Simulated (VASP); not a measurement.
Input:

```
CELL_PARAMETERS angstrom
      2.85732     0.00000     0.00000
      0.00000     2.85732    -0.02857
      0.00000    -0.02857     2.85732
ATOMIC_POSITIONS crystal
  Cr 0.00000 0.00000 0.00000
  Cr 0.50000 0.50000 0.50000
```
Starting moments (μB, in the order of the record's atoms Cr Cr): 1.0 -1.0.

These are PBE GGA, VASP's PBE PAW potentials (set 64) (plane waves; VASP 6.6.1) values and carry that method's errors. Settings: 480 eV cut-off, 12×12×12 Γ-centred mesh, first-order Methfessel-Paxton smearing of 0.10 eV, potentials Cr_pv.

### Question
Give the stress tensor in GPa (positive for a compressed cell).

### Answer

```
1.43  0.00  0.00
0.00  1.26  1.83
0.00  1.83  1.26
```
The pressure is its mean diagonal, 1.32 GPa.

The compound is Cr in the bcc, AFM order structure. This cell was strained or had an atom moved on purpose.
